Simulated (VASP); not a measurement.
Method: PBE GGA with spin-orbit coupling, VASP's PBE PAW potentials (set 64) (plane waves; VASP).

Input for VASP

INCAR:
```
! general
SYSTEM     = InAs
PREC       = Accurate
ENCUT      = 350
LREAL      = .FALSE.
LASPH      = .TRUE.

! electronic loop
EDIFF      = 1E-6
NELM       = 100
ALGO       = Normal
LMAXMIX    = 4

! smearing
ISMEAR     = 0
SIGMA      = 0.05

! functional
GGA        = PE
GGA_COMPAT = .FALSE.

! spin
MAGMOM     = 6*0
LSORBIT    = .TRUE.

! output
LWAVE      = .TRUE.
LCHARG     = .FALSE.
```

POSCAR:
```
InAs
4.3687260
  0.0000000000   0.7071067136   0.7071067136
  0.7071067136   0.0000000000   0.7071067136
  0.7071067136   0.7071067136   0.0000000000
In As
1 1
Direct
  0.0000000000   0.0000000000   0.0000000000
  0.2500000000   0.2500000000   0.2500000000
```

File KPOINTS:
```
Automatic mesh
0
Gamma
6 6 6
0 0 0
```

POTCAR, in this order: In_d As (PBE.64 set). Program: vasp_ncl.

Problem. Estimate the energy per atom (σ→0), band gap (on the k-mesh).

Solution. 
```json
{
 "energy per atom (σ→0)": "-3.875 eV/atom",
 "band gap (on the k-mesh)": "none (metal, semimetal or under 0.01 eV)"
}
```

OSZICAR:
```
...
DAV:   7    -0.774798361529E+01    0.16635E-01   -0.17914E-01  1712   0.344E+00    0.823E-01
DAV:   8    -0.774821207105E+01   -0.22846E-03   -0.12029E-02  1554   0.165E+00    0.538E-01
DAV:   9    -0.774909769583E+01   -0.88562E-03   -0.19454E-03  1436   0.355E-01    0.133E-01
DAV:  10    -0.774928511788E+01   -0.18742E-03   -0.82138E-04  1592   0.580E-01    0.776E-02
DAV:  11    -0.774939958934E+01   -0.11447E-03   -0.25151E-04  1238   0.213E-01    0.100E-02
DAV:  12    -0.774940390228E+01   -0.43129E-05   -0.18884E-05  1400   0.356E-02    0.915E-03
DAV:  13    -0.774940395380E+01   -0.51519E-07   -0.22779E-06  1246   0.108E-02
   1 F= -.77494040E+01 E0= -.77492734E+01  d E =-.261199E-03  mag=     0.0000     0.0000     0.0000
```

The compound is InAs in the zinc blende structure. It was relaxed first, which changed the volume by +6 %.
